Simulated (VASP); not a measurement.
HfS2 (1T layered) is relaxed at rising pressure, each step from the one before. Symmetry mostly holds the structure type, and other phases were not tried. The mesh follows the cell, and a change of mesh leaves a small step in the series.

Here is the system:

```xyz
3
Lattice="1.7792 -3.0817 0.0000 1.7792 3.0817 0.0000 0.0000 0.0000 5.6858" Properties=species:S:1:pos:R:3 pbc="T T T"
Hf     0.0000     0.0000     0.0000
S      1.7792     1.0272     1.4409
S      1.7792    -1.0272     4.2449
```

These are LDA (Ceperley-Alder, Perdew-Zunger), VASP's LDA PAW potentials (set 64) (plane waves; VASP) values and carry that method's errors. Settings: 500 eV cut-off, Γ-centred meshes as listed in the table, Gaussian smearing of 0.050 eV at 0 and 5 GPa and first-order Methfessel-Paxton smearing of 0.1 eV from 10 GPa up, potentials Hf_pv S.

Unless said otherwise, spin-orbit coupling is left out, though it shifts the bands of the heavy elements here.

```csv
P (GPa),V (Å³/atom),H − H(0) (eV/atom),space group,k-mesh
0,20.78,0.000,P-3m1,7×7×4
5,18.87,0.614,P-3m1,7×7×4
10,17.79,1.183,P-3m1,10×10×6
20,(withheld),(withheld),P-3m1,11×11×6
30,(withheld),(withheld),P-3m1,11×11×6
45,14.00,4.594,P-3m1,11×11×6
```

What belongs in the gaps?

- 30, V (Å³/atom): 15.22
- 30, H − H(0) (eV/atom): 3.228
- 20, V (Å³/atom): 16.31
- 20, H − H(0) (eV/atom): 2.244

Pressures at which the relaxation failed are left out.

The compound is HfS2 in the 1T layered structure.
